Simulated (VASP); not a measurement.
# Si (a cell with a defect) in VASP: a series of runs, part 2 of 2

VASP 6.6.1. The steps go on from the part before.

## (4) Single point, PBE+D3(BJ)

The input, INCAR:

```
PREC = Accurate
ENCUT = 520
EDIFF = 1E-6
ISMEAR = 0
SIGMA = 0.05
LREAL = Auto
LASPH = T
NELM = 80
ALGO = Normal
ISIF = 2
LWAVE = F
LCHARG = F
GGA = PE
IVDW = 12
NBANDS = 48
```

The input, KPOINTS:

```
Automatic mesh
0
Gamma
  2 2 2
```

The input, POSCAR:

```
Si
1.0
    0.0000000000      5.4300000000      5.4300000000
    5.4300000000      0.0000000000      5.4300000000
    5.4300000000      5.4300000000      0.0000000000
Si
17
Direct
    0.0163377532     -0.0061333333     -0.0036767956
    0.1229361878      0.1154632597      0.1389693370
    0.0028479742     -0.0158409761      0.5106142726
    0.1593715470      0.1098293738      0.6232085635
   -0.0130572744      0.4867375691      0.0400211786
    0.1231393186      0.6231391344      0.1385065378
    0.0036604972      0.5029037753      0.5100197974
    0.1113883057      0.6118976980      0.6653794659
    0.4938886740     -0.0059144567     -0.0039111418
    0.6496277164      0.1500686004      0.0512407919
    0.5221677716      0.0217333333      0.4341596685
    0.6081672192      0.1100211786      0.6228197053
    0.4938859116      0.5168870166     -0.0044700737
    0.6157046961      0.6231290055      0.1383317680
    0.4834198895      0.5031302026      0.5099852670
    0.6098886740      0.6583490792      0.6221951197
    0.7948172192      0.2941588398      0.6162761510
```

Started as:

```console
$ cat potpaw_PBE.64/Si/POTCAR > POTCAR
$ mpirun -np 1 vasp_std > vasp.out
```

It took 2.6 min on 1 thread of AMD EPYC 9R45 (Zen 5), shared host; peak memory 0.43 GiB.

Results (log left out):

```yaml
Free_energy: -93.3515 eV
Pressure: 1.6 GPa
Largest_force: 0.045 eV/Å
Dispersion_energy_per_atom: -0.332 eV
```

Forces in eV/Å, atoms in the order of the input:
```
Si   0.007 -0.003  0.010
Si   0.014  0.009  0.001
Si   0.017 -0.011  0.016
Si  -0.028  0.014  0.017
Si  -0.030 -0.027  0.011
Si   0.005  0.002 -0.019
Si  -0.004 -0.007 -0.026
Si  -0.004 -0.004  0.007
Si   0.000 -0.003 -0.003
Si  -0.021 -0.013 -0.003
Si   0.019  0.020 -0.017
Si  -0.022 -0.019 -0.031
Si  -0.003  0.004  0.010
Si   0.012  0.018  0.001
Si  -0.010  0.024  0.018
Si   0.015 -0.031  0.023
Si   0.032  0.028 -0.016
```

Stress tensor (GPa, compression positive):
```
 1.56 -0.42  0.42
-0.42  1.57  0.44
 0.42  0.44  1.56
```

Levels at points of the mesh, in eV from the Fermi level:
```csv
k point,band 30,band 31,band 32,band 33,band 34,band 35,band 36,band 37,band 38,band 39
"(0.00, 0.00, 0.00)",-1.43,-1.14,-0.66,-0.65,-0.45,0.00,0.02,0.32,0.33,0.84
"(0.50, 0.00, 0.00)",-1.42,-1.35,-1.31,-0.82,-0.16,0.27,0.72,0.98,1.14,1.38
"(0.00, 0.50, 0.00)",-1.42,-1.34,-1.31,-0.81,-0.17,0.27,0.72,0.99,1.14,1.38
"(0.00, 0.00, 0.50)",-1.35,-1.34,-1.24,-1.24,-0.15,0.43,0.46,1.26,1.27,1.28
"(0.50, 0.50, 0.50)",-1.42,-1.35,-1.31,-0.82,-0.16,0.27,0.72,0.98,1.14,1.38
"(0.50, 0.50, 0.00)",-1.86,-1.84,-1.66,-0.62,-0.02,0.47,1.41,1.53,1.64,1.98
"(0.00, 0.50, 0.50)",-1.86,-1.84,-1.67,-0.63,-0.02,0.47,1.40,1.53,1.63,1.99
"(0.50, 0.00, 0.50)",-1.86,-1.84,-1.66,-0.62,-0.02,0.48,1.40,1.54,1.64,1.98
```

Caveat: the k points lie up to 0.50 Å⁻¹ apart.

## (5) Single point, PBE+D3(BJ)

The input, INCAR:

```
SYSTEM = Si
ALGO     = Normal         ! electronic algorithm
EDIFF    = 1E-7           ! SCF threshold, eV
ENCUT    = 520            ! plane-wave cutoff, eV
GGA      = PE             ! functional
ISIF     = 2              ! what is computed and relaxed
ISMEAR   = 0              ! smearing method
IVDW     = 12             ! dispersion correction
LASPH    = .True.         ! aspherical terms in the spheres
LCHARG   = .False.        ! write CHGCAR
LREAL    = Auto         
LWAVE    = .False.        ! write WAVECAR
NBANDS   = 48             ! bands
NELM     = 60             ! most SCF steps
PREC     = Accurate       ! precision mode
SIGMA    = 0.05           ! smearing width, eV
```

The input, KPOINTS:

```
k-points
0
Gamma
  2 2 2
  0 0 0
```

The input, POSCAR:

```
Si
1.0
    0.0000000000      5.4300000000      5.4300000000
    5.4300000000      0.0000000000      5.4300000000
    5.4300000000      5.4300000000      0.0000000000
Si
17
Direct
    0.0096214549      0.0022986188     -0.0136267956
    0.1312839779      0.1091226519      0.1288990792
    0.0170623389     -0.0333295580      0.5018297422
    0.1425046961      0.1210709945      0.6149872007
   -0.0239853591      0.4761227440      0.0725140884
    0.1310288214      0.6311905157      0.1296076427
    0.0147965930      0.5147592081      0.5027678637
    0.1032979742      0.6033471455      0.6895029466
    0.5022534991      0.0024514733     -0.0143925414
    0.6385486188      0.1387443831      0.0840957643
    0.5140418969      0.0141413444      0.4584730203
    0.6218629834      0.1222885820      0.6143104972
    0.5021511050      0.5098345304     -0.0136953039
    0.6090304788      0.6314803867      0.1288039595
    0.4664737569      0.5172369245      0.5016748619
    0.6209574586      0.6425541436      0.6148843462
    0.8281039595      0.3282768877      0.5147058011
```

Potentials or basis: VASP PAW PBE potentials, release 64 (Si).

Started as:

```console
$ cat potpaw_PBE.64/Si/POTCAR > POTCAR
$ mpirun -np 1 vasp_std > vasp.out
```

OUTCAR:

```text
SYSTEM = Si
   EDIFF = 1E-7
   ENCUT = 520
   GGA = PE
   ISIF = 2
   ISMEAR = 0
   IVDW = 12
   LASPH = .True.
   LREAL = Auto
   NELM = 60
   PREC = Accurate
 IVDW          = 12

 ion  position               nearest neighbor table
   1  0.010  0.002  0.986-   4 2.33   2 2.33   6 2.33  10 2.33
   2  0.131  0.109  0.129-   9 2.33   1 2.33   3 2.34   5 2.34
   3  0.017  0.967  0.502-   8 2.32   2 2.34  17 2.43   4 2.47  12 2.48
   4  0.143  0.121  0.615-   1 2.33  11 2.34  17 2.40   3 2.47   7 2.47
   5  0.976  0.476  0.073-   2 2.34  14 2.34   6 2.34   8 2.40  17 2.77
   6  0.131  0.631  0.130-   1 2.33  13 2.33   7 2.34   5 2.34
   7  0.015  0.515  0.503-   8 2.32   6 2.34  17 2.43   4 2.47  16 2.47
   8  0.103  0.603  0.690-  15 2.32   3 2.32   7 2.32   5 2.40
   9  0.502  0.002  0.986-  12 2.33  14 2.33   2 2.33  10 2.33
  10  0.639  0.139  0.084-   9 2.33   1 2.33  13 2.33  11 2.35
  11  0.514  0.014  0.458-   4 2.34  16 2.34  12 2.34  10 2.35
  12  0.622  0.122  0.614-   9 2.33  11 2.34  17 2.38  15 2.48   3 2.48
  13  0.502  0.510  0.986-  16 2.33  14 2.33   6 2.33  10 2.33
  14  0.609  0.631  0.129-   9 2.33  13 2.33  15 2.34   5 2.34
  15  0.466  0.517  0.502-   8 2.32  14 2.34  17 2.44  16 2.47  12 2.48
  16  0.621  0.643  0.615-  13 2.33  11 2.34  17 2.40  15 2.47   7 2.47
  17  0.828  0.328  0.515-  12 2.38  16 2.40   4 2.40   7 2.43   3 2.43  15 2.44   5 2.77

  LATTYP: Found a face centered cubic cell.
 ALAT       =    10.8600000000

  Lattice vectors:

 A1 = (   0.0000000000,   5.4300000000,   5.4300000000)
 A2 = (   5.4300000000,   0.0000000000,   5.4300000000)
 A3 = (   5.4300000000,   5.4300000000,   0.0000000000)

Analysis of symmetry for initial positions (statically):
=====================================================================
 Subroutine PRICEL returns:
 Original cell was already a primitive cell.

 Routine SETGRP: Setting up the symmetry group for a
 face centered cubic supercell.

 Subroutine GETGRP returns: Found  1 space group operations
 (whereof  1 operations were pure point group operations)
[... 154 lines left out ...]
   GGA     = PE    functional components
   LHFCALC =     F    Hartree Fock is set to
   AEXX    =    0.0000 exact exchange contribution
   IVDW    =    12    specifies the selected vdW correction
   LEPSILON=     F    determine dielectric tensor
   LRPA    =     F    only Hartree local field effects (RPA)
 non-spin polarized calculation
 Gauss-broadening in eV      SIGMA  =   0.05
  energy-cutoff  :      520.00
  volume of cell :      320.21
 maximum number of plane-waves:      8646
 NGX is ok and might be reduce to    60
   NGX = 29   NGY = 29   NGZ = 29

 number of electron      68.0000000 magnetization

 Free energy of the ion-electron system (eV)
  ---------------------------------------------------
  ext. energy  EPLUGINS =         0.00000000
  ---------------------------------------------------
  free energy    TOTEN  =       -87.70091647 eV

  energy without entropy =      -87.68860569  energy(sigma->0) =      -87.69476108

 E-fermi :   6.7105     XC(G=0):  -9.6930

 val. band max:        6.6783551143   @ k =   0.5000   0.0000   0.5000
 cond. band min:       6.7186884466   @ k =   0.0000   0.0000   0.0000
 fundamental gap:      0.0403333323
 Fermi energy:         6.7104740918

 k-point     1 :       0.0000    0.0000    0.0000
  band No.  band energies     occupation
      1      -6.2240      2.00000
      2      -3.8695      2.00000
      3      -3.6245      2.00000
      4      -3.6168      2.00000
      5      -3.3784      2.00000
      6      -2.6057      2.00000
[... 381 lines left out ...]
     45      10.3214      0.00000
     46      10.4388      0.00000
 [bands above 46 left out]

------------------------ aborting loop because EDIFF is reached ----------------------------------------

 Edisp (eV)   -5.64714

 E8    (eV) :    -2.3363

  FORCE on cell =-STRESS in cart. coord.  units (eV):
  Direction    XX          YY          ZZ          XY          YZ          ZX
  --------------------------------------------------------------------------------------
  -------------------------------------------------------------------------------------
  Total       3.23416     3.23315     3.25290    -0.80349     0.80172     0.79573
  in kB      16.18240    16.17733    16.27615    -4.02032     4.01145     3.98148
  external pressure =       16.21 kB  Pullay stress =        0.00 kB

 VOLUME and BASIS-vectors are now :
 -----------------------------------------------------------------------------
  energy-cutoff  :      520.00
  volume of cell :      320.21
      direct lattice vectors                 reciprocal lattice vectors
     0.000000000  5.430000000  5.430000000    -0.092081031  0.092081031  0.092081031
     5.430000000  0.000000000  5.430000000     0.092081031 -0.092081031  0.092081031
     5.430000000  5.430000000  0.000000000     0.092081031  0.092081031 -0.092081031

 POSITION                                       TOTAL-FORCE (eV/Angst)
 -----------------------------------------------------------------------------------
      5.36849      5.40825      0.06473        -0.015379      0.023752      0.011607
      1.29246      1.41279      1.30541        -0.005459     -0.000708      0.000114
      7.97396      2.81758      5.34167         0.001198     -0.011182     -0.008678
      3.99680      4.11318      1.43122         0.022697     -0.022446     -0.018950
      2.97910      5.69351      7.88511         0.022829      0.023110     -0.021881
      4.13113      1.41526      4.13885        -0.003821     -0.002094      0.007437
[... 9 lines left out ...]
      6.82789      6.71062      6.86087        -0.017640      0.024416     -0.017494
      4.57740      7.29146      6.27915        -0.045139     -0.041809      0.048404
 -----------------------------------------------------------------------------------
    total drift:                                0.001077      0.001515     -0.006581

  FREE ENERGIE OF THE ION-ELECTRON SYSTEM (eV)
  ---------------------------------------------------
  free  energy   TOTEN  =       -93.3480545770 eV

  energy  without entropy=      -93.3357437968  energy(sigma->0) =      -93.34189919
```

Wall time 2.9 min (1 thread of AMD EPYC 9R45 (Zen 5), shared host); peak memory 0.43 GiB.

What came out:

```
Free energy                : -93.3481 eV
Pressure                   : 1.6 GPa
Largest force              : 0.078 eV/Å
Band gap on the k mesh     : 0.04 eV
Dispersion energy per atom : -0.332 eV
```

Forces on the atoms (eV/Å):
```
Si  -0.015  0.024  0.012
Si  -0.005 -0.001  0.000
Si   0.001 -0.011 -0.009
Si   0.023 -0.022 -0.019
Si   0.023  0.023 -0.022
Si  -0.004 -0.002  0.007
Si   0.003  0.002  0.012
Si   0.011  0.006 -0.005
Si  -0.012 -0.013 -0.024
Si   0.000 -0.001  0.004
Si   0.017  0.018 -0.013
Si   0.012  0.019  0.019
Si   0.023 -0.016  0.012
Si  -0.004 -0.007  0.001
Si  -0.009  0.000 -0.006
Si  -0.018  0.024 -0.017
Si  -0.045 -0.042  0.048
```

Stress tensor (GPa, compression positive):
```
 1.62 -0.40  0.40
-0.40  1.62  0.40
 0.40  0.40  1.63
```

Caveat: the k points lie up to 0.50 Å⁻¹ apart.

## (6) Single point, PBE+D3(BJ)

The input, INCAR:

```
ALGO = Normal ; EDIFF = 1E-6
ENCUT = 520 ; GGA = PE
ISIF = 2 ; ISMEAR = 0
IVDW = 12 ; LASPH = True
LCHARG = False ; LREAL = Auto
LWAVE = False ; NBANDS = 48
NELM = 80 ; PREC = Accurate
SIGMA = 0.05
```

The input, KPOINTS:

```
k-points
0
Gamma
  2 2 2
```

The input, POSCAR:

```
Si
1.0
    0.0000000000      5.4300000000      5.4300000000
    5.4300000000      0.0000000000      5.4300000000
    5.4300000000      5.4300000000      0.0000000000
Si
17
Direct
    0.0096904236      0.0007311234     -0.0110414365
    0.1303491713      0.1121876611      0.1284265193
    0.0122602210     -0.0264053407      0.5060151013
    0.1429304788      0.1202630755      0.6170743094
   -0.0179951197      0.4821352670      0.0538383978
    0.1289155617      0.6292039595      0.1300525783
    0.0084604972      0.5088568140      0.5077652855
    0.1067945672      0.6068325046      0.6782787293
    0.5013966851      0.0016500921     -0.0120801105
    0.6360853591      0.1362498158      0.0920816759
    0.5114540516      0.0116590239      0.4659231123
    0.6206279926      0.1209979742      0.6164405157
    0.5004944751      0.5098988950     -0.0109937385
    0.6120708103      0.6305886740      0.1283824125
    0.4735663904      0.5125002762      0.5059872007
    0.6200457643      0.6431553407      0.6170597606
    0.8473081031      0.3471018416      0.4549681400
```

Potentials or basis: VASP PAW PBE potentials, release 64 (Si).

Started as:

```console
$ cat potpaw_PBE.64/Si/POTCAR > POTCAR
$ mpirun -np 1 vasp_std > vasp.out
```

Wall time 2.5 min (1 thread of AMD EPYC 9R45 (Zen 5), shared host); peak memory 0.43 GiB.

It converged, with:

```
Free energy                : -93.3995 eV
Pressure                   : 1.8 GPa
Largest force              : 0.508 eV/Å
Band gap on the k mesh     : zero (band 34 reaches 6.86 eV, above the bottom of band 35 at 6.76 eV)
Dispersion energy per atom : -0.332 eV
```

Forces on the atoms (eV/Å):
```
Si   0.024  0.036 -0.030
Si   0.036 -0.002  0.003
Si   0.122 -0.023 -0.006
Si   0.033  0.036 -0.022
Si  -0.088 -0.088  0.084
Si   0.002  0.003 -0.044
Si  -0.018 -0.016 -0.127
Si  -0.038 -0.038  0.045
Si   0.028  0.030 -0.028
Si   0.055  0.051 -0.045
Si   0.057  0.058 -0.047
Si   0.020  0.022 -0.037
Si   0.036  0.024 -0.028
Si  -0.001  0.037  0.000
Si  -0.023  0.122 -0.004
Si   0.035  0.035 -0.025
Si  -0.279 -0.286  0.314
```

Stress tensor (GPa, compression positive):
```
 1.75 -0.49  0.48
-0.49  1.76  0.48
 0.48  0.48  1.89
```

Levels at points of the mesh, in eV from the Fermi level:
| k point | band 30 | band 31 | band 32 | band 33 | band 34 | band 35 | band 36 | band 37 | band 38 | band 39 |
| --- | --- | --- | --- | --- | --- | --- | --- | --- | --- | --- |
| (0.00, 0.00, 0.00) | -1.58 | -0.91 | -0.75 | -0.74 | -0.50 | -0.09 | -0.06 | 0.16 | 0.17 | 0.58 |
| (0.50, 0.00, 0.00) | -1.52 | -1.44 | -1.40 | -1.06 | -0.11 | 0.14 | 0.78 | 0.88 | 0.95 | 1.32 |
| (0.00, 0.50, 0.00) | -1.52 | -1.44 | -1.41 | -1.06 | -0.11 | 0.14 | 0.78 | 0.88 | 0.95 | 1.32 |
| (0.00, 0.00, 0.50) | -1.48 | -1.48 | -1.34 | -1.34 | -0.32 | 0.37 | 0.43 | 1.14 | 1.15 | 1.20 |
| (0.50, 0.50, 0.50) | -1.52 | -1.43 | -1.40 | -1.05 | -0.11 | 0.12 | 0.78 | 0.89 | 0.95 | 1.31 |
| (0.50, 0.50, 0.00) | -2.01 | -1.94 | -1.79 | -0.86 | 0.02 | 0.47 | 1.20 | 1.32 | 1.35 | 1.92 |
| (0.00, 0.50, 0.50) | -2.01 | -1.95 | -1.78 | -0.84 | 0.01 | 0.47 | 1.20 | 1.33 | 1.36 | 1.91 |
| (0.50, 0.00, 0.50) | -2.01 | -1.95 | -1.78 | -0.84 | 0.01 | 0.47 | 1.20 | 1.33 | 1.36 | 1.91 |

Caveat: the k points lie up to 0.50 Å⁻¹ apart.

## (7) Single point, PBE+D3(BJ)

The input, INCAR:

```
ALGO = Normal ; EDIFF = 1E-6
ENCUT = 520 ; GGA = PE
ISIF = 2 ; ISMEAR = 0
IVDW = 12 ; LASPH = T
LCHARG = F ; LREAL = Auto
LWAVE = F ; NBANDS = 48
NELM = 100 ; PREC = Accurate
SIGMA = 0.05
```

KPOINTS is that of step 6.

The input, POSCAR:

```
Si
1.0
    0.0000000000      5.4300000000      5.4300000000
    5.4300000000      0.0000000000      5.4300000000
    5.4300000000      5.4300000000      0.0000000000
Si
17
Direct
    0.0049981584      0.0003773481     -0.0055044199
    0.1287994475      0.1170906077      0.1263438306
    0.0065098527     -0.0166662063      0.5054546041
    0.1355158379      0.1212692449      0.6223970534
   -0.0078046041      0.4924158379      0.0233268877
    0.1278035912      0.6280726519      0.1274332413
    0.0044643646      0.5048971455      0.5062453959
    0.1149360958      0.6148709024      0.6541117864
    0.5010147330      0.0012104972     -0.0063703499
    0.6313534070      0.1316966851      0.1064624309
    0.5068200737      0.0070745856      0.4799766114
    0.6216923573      0.1220181400      0.6216269797
    0.5001086556      0.5053224678     -0.0054773481
    0.6169032228      0.6290231123      0.1263608656
    0.4833300184      0.5067854512      0.5053830571
    0.6209627993      0.6357959484      0.6224429098
    0.8624682320      0.3623686004      0.4108015654
```

Started as:

```console
$ cat potpaw_PBE.64/Si/POTCAR > POTCAR
$ mpirun -np 1 vasp_std > vasp.out
```

Run time: 2.6 min. Hardware: 1 thread of AMD EPYC 9R45 (Zen 5), shared host; peak memory 0.43 GiB.

It converged, with:

| Property | Result |
| --- | --- |
| Free energy | -93.5790 eV |
| Pressure | 2.2 GPa |
| Largest force | 0.175 eV/Å |
| Band gap on the k mesh | zero (band 34 reaches 6.92 eV, above the bottom of band 35 at 6.73 eV) |
| Dispersion energy per atom | -0.332 eV |

Forces in eV/Å, atoms in the order of the input:
```
Si   0.024  0.013 -0.018
Si   0.020 -0.005  0.002
Si   0.056 -0.024  0.004
Si   0.024 -0.011 -0.032
Si  -0.071 -0.067  0.068
Si  -0.007 -0.008 -0.016
Si  -0.019 -0.015 -0.048
Si  -0.049 -0.054  0.060
Si   0.023  0.020 -0.013
Si   0.042  0.045 -0.046
Si   0.051  0.049 -0.043
Si   0.024  0.027  0.009
Si   0.014  0.022 -0.019
Si  -0.005  0.019  0.004
Si  -0.025  0.056  0.000
Si  -0.009  0.025 -0.030
Si  -0.092 -0.093  0.116
```

Stress tensor (GPa, compression positive):
```
 2.20 -0.11  0.09
-0.11  2.20  0.08
 0.09  0.08  2.26
```

Levels at points of the mesh, in eV from the Fermi level:
```tsv
k point	band 31	band 32	band 33	band 34	band 35	band 36	band 37	band 38
(0.00, 0.00, 0.00)	-0.85	-0.79	-0.79	-0.36	-0.16	-0.16	0.08	0.09
(0.50, 0.00, 0.00)	-1.45	-1.44	-1.32	-0.29	0.40	0.69	0.84	0.90
(0.00, 0.50, 0.00)	-1.45	-1.44	-1.32	-0.29	0.40	0.69	0.84	0.90
(0.00, 0.00, 0.50)	-1.56	-1.40	-1.40	-0.35	0.44	0.47	1.01	1.01
(0.50, 0.50, 0.50)	-1.45	-1.44	-1.31	-0.29	0.38	0.69	0.84	0.90
(0.50, 0.50, 0.00)	-2.00	-1.86	-0.96	0.02	0.64	1.05	1.13	1.20
(0.00, 0.50, 0.50)	-2.00	-1.86	-0.95	0.01	0.63	1.05	1.13	1.20
(0.50, 0.00, 0.50)	-2.00	-1.86	-0.95	0.01	0.64	1.05	1.13	1.20
```

Caveat: the k points lie up to 0.50 Å⁻¹ apart.
